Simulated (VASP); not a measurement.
## Driving VASP from ASE on Cd (Cadmium)

Do ASE scripts that read Cd (Cadmium) from different structure formats give one answer, and do several routes find one equilibrium volume? All runs use LDA. Left out of this account: 1 further run (self-consistent run: a reference on another mesh). The start is a cell from a database of measured crystal structures.

Main program and level: VASP 6.6.1; LDA; plane waves and PAW (Cd).

### 1. Set-up

Symmetry: P6_3/mmc, No. 194, hexagonal system. Conventional cell: a = 2.979 Å, b = 2.979 Å, c = 5.618 Å, α = 90.00°, β = 90.00°, γ = 120.00°. Nearest to Cd lie 12 Cd at 2.98 to 3.29 Å.

Coordinates:

```xyz
2
Lattice="2.9789 0.0000 0.0000 -1.4894 2.5798 0.0000 0.0000 0.0000 5.6177" Properties=species:S:1:pos:R:3 pbc="T T T"
Cd    0.0000    1.7199    1.4044
Cd    1.4894    0.8599    4.2132
```

### 2. Self-consistent run (LDA, through ASE)

A single point through ASE, with the structure typed into the script.

The input, run.py:

```python
import numpy as np
from ase.calculators.vasp import Vasp
from ase import Atoms
from ase.dft.bandgap import bandgap

atoms = Atoms(['Cd', 'Cd'],
              cell=[[2.97887, 0.0, 0.0], [-1.489435, 2.57977709, 0.0], [0.0, 0.0, 5.61765]],
              scaled_positions=[[0.33333333, 0.66666667, 0.25], [0.66666667, 0.33333333, 0.75]],
              pbc=True)

calc = Vasp(
    xc='lda',
    pp='LDA',
    prec='Accurate',
    encut=400,
    ediff=1e-06,
    nelm=100,
    ismear=-1,
    sigma=0.05,
    lreal=False,
    algo='Normal',
    nbands=18,
    lorbit=11,
    lwave=False,
    lcharg=False,
    kpar=2,
    isif=2,
    pp_version='64',
    setups={'Cd': ''},
    kpts=(15, 15, 7),
    gamma=True,
    txt='vasp.out',
)
atoms.calc = calc

print("energy (eV):", round(atoms.get_potential_energy(), 6))
print("Fermi level (eV):", round(calc.get_fermi_level(), 4))
print("forces (eV/A):")
print(np.round(atoms.get_forces(), 4))
print("stress (GPa, Voigt, tension positive):", np.round(atoms.get_stress() * 160.21766, 3))
gap, p1, p2 = bandgap(calc, direct=False)
print("gap on the mesh (eV):", round(gap, 4))
```

The projector-augmented-wave data sets are Cd (LDA family, release 64).

Command:

```
export ASE_VASP_COMMAND="mpirun -np 2 vasp_std"
python run.py
```

The log of the run:

```text
energy (eV): -3.007389
Fermi level (eV): 2.8227
forces (eV/A):
[[ 0. -0.  0.]
 [-0.  0.  0.]]
stress (GPa, Voigt, tension positive): [ 5.645  5.645  3.472  0.    -0.    -0.   ]
gap on the mesh (eV): 0.0
```

Wall time 23 s (2 MPI ranks of AMD EPYC 7R43, shared host); peak memory 0.25 GiB; 42 s of CPU time.

Lines that name or quote the potential files are left out of all logs, and their timing lines are given in words.

ASE turned this into the INCAR:

```
ENCUT = 400.000000
SIGMA = 0.050000
EDIFF = 1.00e-06
ALGO = Normal
PREC = Accurate
ISIF = 2
ISMEAR = -1
KPAR = 2
LORBIT = 11
NBANDS = 18
NELM = 100
LCHARG = .FALSE.
LWAVE = .FALSE.
LREAL = .FALSE.
```

ASE turned this into the KPOINTS:

```
KPOINTS created by Atomic Simulation Environment
0
Gamma
15 15 7
0 0 0
```

VASP's own log, vasp.out:

```text
[banner, memory and clock lines left out]
running    2 mpi-ranks, on    1 nodes
 distrk:  each k-point on    1 cores,    2 groups
 distr:  one band on    1 cores,    1 groups

 POSCAR found type information on POSCAR Cd
 POSCAR found :  1 types and       2 ions
 LDA part: xc-table for (Slater(with rela. corr.)+CA(PZ))
 , standard interpolation
 POSCAR, INCAR and KPOINTS ok, starting setup
 FFT: planning ... GRIDC
 FFT: planning ... GRID_SOFT
 FFT: planning ... GRID
 WAVECAR not read
 entering main loop
       N       E                     dE             d eps       ncg     rms          rms(c)
DAV:   1     0.152532849276E+03    0.15253E+03   -0.11555E+04  3896   0.110E+03
DAV:   2     0.233381083598E+00   -0.15230E+03   -0.14807E+03  3990   0.321E+02
DAV:   3    -0.315900959469E+01   -0.33924E+01   -0.33860E+01  4438   0.553E+01
DAV:   4    -0.316473900795E+01   -0.57294E-02   -0.57288E-02  4266   0.207E+00
DAV:   5    -0.316475692303E+01   -0.17915E-04   -0.17915E-04  4258   0.117E-01    0.457E+00
DAV:   6    -0.302749629873E+01    0.13726E+00   -0.31585E-01  4170   0.692E+00    0.367E+00
DAV:   7    -0.301217444894E+01    0.15322E-01   -0.27830E-02  4252   0.146E+00    0.176E+00
DAV:   8    -0.300953709419E+01    0.26374E-02   -0.33648E-03  4076   0.781E-01    0.876E-02
DAV:   9    -0.300954586967E+01   -0.87755E-05   -0.23998E-05  4236   0.538E-02    0.332E-02
DAV:  10    -0.300955138409E+01   -0.55144E-05   -0.68778E-06  4146   0.323E-02    0.209E-03
DAV:  11    -0.300955141989E+01   -0.35801E-07   -0.55685E-08  2108   0.221E-03
   1 F= -.30095514E+01 E0= -.30073888E+01  d E =-.432523E-02
```

OUTCAR, selected parts (step 2):

```text
ion  position               nearest neighbor table
   1  0.333  0.667  0.250-   2 3.29   2 3.29   2 3.29   2 3.29   2 3.29   2 3.29
   2  0.667  0.333  0.750-   1 3.29   1 3.29   1 3.29   1 3.29   1 3.29   1 3.29

  LATTYP: Found a hexagonal cell.
 ALAT       =     2.9788700000
 C/A-ratio  =     1.8858325472

 Subroutine GETGRP returns: Found 24 space group operations
 (whereof 12 operations were pure point group operations)

The static configuration has the point symmetry D_3d.
 The point group associated with its full space group is D_6h.

 Found    108 irreducible k-points:

   k-points           NKPTS =    108   k-points in BZ     NKDIM =    108   number of bands    NBANDS=     18

   dimension x,y,z NGX =    20 NGY =   20 NGZ =   40
   dimension x,y,z NGXF=    40 NGYF=   40 NGZF=   80

   ENCUT  =  400.0 eV  29.40 Ry    5.42 a.u.   4.86  4.86  9.16*2*pi/ulx,y,z

   NELECT =      24.0000    total number of electrons

 k-points in reciprocal lattice and weights: KPOINTS created by Atomic Simulation Env
   0.00000000  0.00000000  0.00000000       0.001
   0.06666667  0.00000000  0.00000000       0.004
   0.13333333  0.00000000  0.00000000       0.004
   0.20000000  0.00000000  0.00000000       0.004
   0.26666667  0.00000000  0.00000000       0.004
   0.33333333  0.00000000  0.00000000       0.004
   0.40000000  0.00000000  0.00000000       0.004
   0.46666667  0.00000000  0.00000000       0.004
   0.06666667  0.06666667  0.00000000       0.004
[...]
0.33333333  0.26666667  0.42857143       0.015
   0.33333333  0.33333333  0.42857143       0.003

 average (electrostatic) potential at core
       1 -40.2160       2 -40.2160

 E-fermi :   2.8227

 k-point     1 :       0.0000    0.0000    0.0000
  band No.  band energies     occupation
    ...
      9      -5.9419      2.00000
     10      -5.6856      2.00000
     11      -5.6856      2.00000
     12      -0.3471      2.00000
     13      -0.3060      2.00000
     14      13.2349      0.00000
     15      17.2745      0.00000
     16      17.4825      0.00000
     17      17.4825      0.00000
     18      17.6635      0.00000

 k-point     2 :       0.0667    0.0000    0.0000
  band No.  band energies     occupation
    ...
      9      -5.9568      2.00000
     10      -5.7465      2.00000
     11      -5.6847      2.00000
     12      -0.2839      2.00000
     13      -0.1296      2.00000
     14      13.3793      0.00000
     15      15.5972      0.00000
     16      16.5903      0.00000
     17      17.0694      0.00000
     18      17.6427      0.00000

 k-point     3 :       0.1333    0.0000    0.0000
  band No.  band energies     occupation
    ...
      9      -5.8885      2.00000
     10      -5.7536      2.00000
     11      -5.6839      2.00000
     12      -0.0836      2.00000
     13       0.3696      2.00000
     14      13.0497      0.00000
     15      13.7897      0.00000
     16      15.2566      0.00000
     17      16.6265      0.00000
     18      17.2237      0.00000

  Total       -1.5211561     -1.5211561     -0.9355825      0.0000000      0.0000000      0.0000000
  in kB      -56.4541618    -56.4541616    -34.7219606      0.0000000      0.0000000      0.0000000
  external PRESSURE =     -49.2100947 kB  Pullay stress =       0.0000000 kB

  energy-cutoff  :      400.00
  volume of cell :       43.17
      direct lattice vectors                 reciprocal lattice vectors
     2.978870000  0.000000000  0.000000000     0.335697765  0.193815195  0.000000000
    -1.489435000  2.579777090  0.000000000     0.000000000  0.387630390  0.000000000
     0.000000000  0.000000000  5.617650000     0.000000000  0.000000000  0.178010378

 POSITION                                       TOTAL-FORCE (eV/Angst)
 -----------------------------------------------------------------------------------
     -0.00000      1.71985      1.40441         0.000000     -0.000000      0.000000
      1.48944      0.85993      4.21324        -0.000000      0.000000      0.000000
 -----------------------------------------------------------------------------------
    total drift:                               -0.000002      0.000001      0.000000

  FREE ENERGIE OF THE ION-ELECTRON SYSTEM (eV)
  ---------------------------------------------------
  free  energy   TOTEN  =        -3.0095514199 eV

  energy  without entropy=       -3.0052261933  energy(sigma->0) =       -3.00738881

 total charge
# of ion       s       p       d       tot
------------------------------------------
    1        0.536   0.309   9.472  10.317
    2        0.536   0.309   9.472  10.317
--------------------------------------------------
tot          1.072   0.618  18.944  20.634

[... 3 further parts left out ...]
```

At this level the cell is under a tension of 4.9 GPa, so at these settings it is away from equilibrium.

This step gave:

- SCF cycles: 11
- electrons: 24
- bands: 18
- irreducible k-points: 108
- symmetry operations: 24
- free energy (TOTEN): -3.010 eV
- energy at zero smearing: -3.007 eV
- Fermi energy: 2.823 eV
- pressure: -4.921 GPa
- metallic: yes

The pressure is -4.92 GPa and the largest force 0.000 eV/Å, so the cell is not at a minimum at these settings.

### 3. A single point (LDA, through ASE)

The single point through ASE, with the structure read from a CIF with its space group. The mesh changes to 9×9×4, so this is no clean test of the format.

Edit run.py of step 2 so:

```diff
@@ -2,9 +2,6 @@
 from ase.calculators.vasp import Vasp
-from ase import Atoms
+from ase.io import read
 from ase.dft.bandgap import bandgap
 
-atoms = Atoms(['Cd', 'Cd'],
-              cell=[[2.97887, 0.0, 0.0], [-1.489435, 2.57977709, 0.0], [0.0, 0.0, 5.61765]],
-              scaled_positions=[[0.33333333, 0.66666667, 0.25], [0.66666667, 0.33333333, 0.75]],
-              pbc=True)
+atoms = read('Cd.cif')
 
@@ -29,3 +26,3 @@
     setups={'Cd': ''},
-    kpts=(15, 15, 7),
+    kpts=(9, 9, 4),
     gamma=True,
```

The input, Cd.cif:

```cif
data_Cd
_cell_length_a 2.97887000
_cell_length_b 2.97887000
_cell_length_c 5.61765000
_cell_angle_alpha 90.00000000
_cell_angle_beta 90.00000000
_cell_angle_gamma 120.00000000
_space_group_name_H-M_alt 'P6_3/mmc'
_space_group_name_Hall '-P 6c 2c'
_space_group_IT_number 194
loop_
_space_group_symop_operation_xyz
'x,y,z'
'-x,-y,-z'
'x-y,x,z+1/2'
'-x+y,-x,-z+1/2'
'-y,x-y,z'
'y,-x+y,-z'
'-x,-y,z+1/2'
'x,y,-z+1/2'
'-x+y,-x,z'
'x-y,x,-z'
'y,-x+y,z+1/2'
'-y,x-y,-z+1/2'
'-y,-x,-z+1/2'
'y,x,z+1/2'
'-x,-x+y,-z'
'x,x-y,z'
'-x+y,y,-z+1/2'
'x-y,-y,z+1/2'
'y,x,-z'
'-y,-x,z'
'x,x-y,-z+1/2'
'-x,-x+y,z+1/2'
'x-y,-y,-z'
'-x+y,y,z'
loop_
_atom_site_label
_atom_site_type_symbol
_atom_site_symmetry_multiplicity
_atom_site_Wyckoff_symbol
_atom_site_fract_x
_atom_site_fract_y
_atom_site_fract_z
_atom_site_occupancy
Cd1 Cd 2 c 0.3333333333 0.6666666667 0.2500000000 1
```

The log of the run:

```text
energy (eV): -2.966848
Fermi level (eV): 2.9403
forces (eV/A):
[[ 0.  0.  0.]
 [-0. -0. -0.]]
stress (GPa, Voigt, tension positive): [ 5.149  5.149  2.591  0.    -0.     0.   ]
gap on the mesh (eV): 0.0
```

The job ended after 10 s (2 MPI ranks; peak memory 0.2 GiB).

The INCAR that ASE wrote:

```
ENCUT = 400.000000
SIGMA = 0.050000
EDIFF = 1.00e-06
ALGO = Normal
PREC = Accurate
ISIF = 2
ISMEAR = -1
KPAR = 2
LORBIT = 11
NBANDS = 18
NELM = 100
LCHARG = .FALSE.
LWAVE = .FALSE.
LREAL = .FALSE.
```

The KPOINTS that ASE wrote:

```
KPOINTS created by Atomic Simulation Environment
0
Gamma
9 9 4
0 0 0
```

VASP's own log, vasp.out:

```text
[... set-up lines as in an earlier step ...]
 entering main loop
       N       E                     dE             d eps       ncg     rms          rms(c)
DAV:   1     0.151698462679E+03    0.15170E+03   -0.11409E+04  1296   0.110E+03
DAV:   2     0.234111083720E+00   -0.15146E+03   -0.14640E+03  1332   0.320E+02
DAV:   3    -0.311946577042E+01   -0.33536E+01   -0.33460E+01  1490   0.550E+01
DAV:   4    -0.312496814417E+01   -0.55024E-02   -0.55017E-02  1436   0.202E+00
DAV:   5    -0.312498478136E+01   -0.16637E-04   -0.16637E-04  1438   0.112E-01    0.458E+00
DAV:   6    -0.298959484208E+01    0.13539E+00   -0.31095E-01  1370   0.688E+00    0.369E+00
DAV:   7    -0.297479952814E+01    0.14795E-01   -0.26020E-02  1406   0.141E+00    0.178E+00
DAV:   8    -0.297220342098E+01    0.25961E-02   -0.32555E-03  1358   0.765E-01    0.832E-02
DAV:   9    -0.297221157896E+01   -0.81580E-05   -0.24334E-05  1432   0.539E-02    0.314E-02
DAV:  10    -0.297221663602E+01   -0.50571E-05   -0.62572E-06  1382   0.309E-02    0.228E-03
DAV:  11    -0.297221666900E+01   -0.32982E-07   -0.47341E-08   688   0.203E-03
   1 F= -.29722167E+01 E0= -.29668481E+01  d E =-.107371E-01
```

OUTCAR, selected parts (step 3):

```text
 Found     36 irreducible k-points:

   k-points           NKPTS =     36   k-points in BZ     NKDIM =     36   number of bands    NBANDS=     18

   NELECT =      24.0000    total number of electrons

 E-fermi :   2.9403

 k-point     1 :       0.0000    0.0000    0.0000
  band No.  band energies     occupation
    ...
      9      -5.9318      2.00000
     10      -5.6753      2.00000
     11      -5.6753      2.00000
     12      -0.3415      2.00000
     13      -0.3071      2.00000
     14      13.2375      0.00000
     15      17.2786      0.00000
     16      17.4844      0.00000
     17      17.4844      0.00000
     18      17.6669      0.00000

 k-point     2 :       0.1111    0.0000    0.0000
  band No.  band energies     occupation
    ...
      9      -5.8863      2.00000
     10      -5.8272      2.00000
     11      -5.6733      2.00000
     12      -0.1616      2.00000
     13       0.1703      2.00000
     14      13.6302      0.00000
     15      13.9094      0.00000
     16      15.7026      0.00000
     17      16.7816      0.00000
     18      17.5101      0.00000

  Total       -1.3875313     -1.3875313     -0.6980396     -0.0000000     -0.0000000      0.0000000
  in kB      -51.4949896    -51.4949896    -25.9061104     -0.0000000     -0.0000000      0.0000000
  external PRESSURE =     -42.9653632 kB  Pullay stress =       0.0000000 kB

  energy-cutoff  :      400.00
  volume of cell :       43.17
      direct lattice vectors                 reciprocal lattice vectors
     2.978870000  0.000000000  0.000000000     0.335697765  0.193815195  0.000000000
    -1.489435000  2.579777095  0.000000000     0.000000000  0.387630390  0.000000000
     0.000000000  0.000000000  5.617650000     0.000000000  0.000000000  0.178010378

 POSITION                                       TOTAL-FORCE (eV/Angst)
 -----------------------------------------------------------------------------------
     -0.00000      1.71985      1.40441         0.000000      0.000000      0.000000
      1.48944      0.85993      4.21324        -0.000000     -0.000000     -0.000000
 -----------------------------------------------------------------------------------
    total drift:                               -0.000000      0.000000      0.000000

  FREE ENERGIE OF THE ION-ELECTRON SYSTEM (eV)
  ---------------------------------------------------
  free  energy   TOTEN  =        -2.9722166690 eV

  energy  without entropy=       -2.9614795476  energy(sigma->0) =       -2.96684811

 total charge
# of ion       s       p       d       tot
------------------------------------------
    1        0.545   0.304   9.472  10.321
    2        0.545   0.304   9.472  10.321
--------------------------------------------------
tot          1.089   0.609  18.943  20.641

[... 6 parts as in an earlier step ...]

[... 6 further parts left out ...]
```

The k-mesh is coarse for a metal. At this level the cell is under a tension of 4.3 GPa, so at these settings it is away from equilibrium.

This step gave:

| Item | Value |
| --- | --- |
| irreducible k-points | 36 |
| free energy (TOTEN) | -2.972 eV |
| energy at zero smearing | -2.967 eV |
| Fermi energy | 2.940 eV |
| pressure | -4.297 GPa |

The energy lies +20.27 meV an atom from the first script, on another mesh.

(Part 1 of 3 ends here.)

[Lines on the potential files, build, host, timing and source positions are cut from VASP's logs without a mark.]

[Logs are printed without paths, hosts, clocks, repeated set-up lines and the standing remarks that a program may print on its own settings, such as how far it seeks lower states.]

[Hosts, paths, dates, database ids (printed as entryN), source tags and the programs' standing remarks are cut or masked in the printed files.]

[A measured line is paired with the nearest computed mode of its activity, which favours agreement.]

[In band tables of VASP the shares of atoms and orbitals are scaled to a sum of 1 inside the atoms' spheres.]
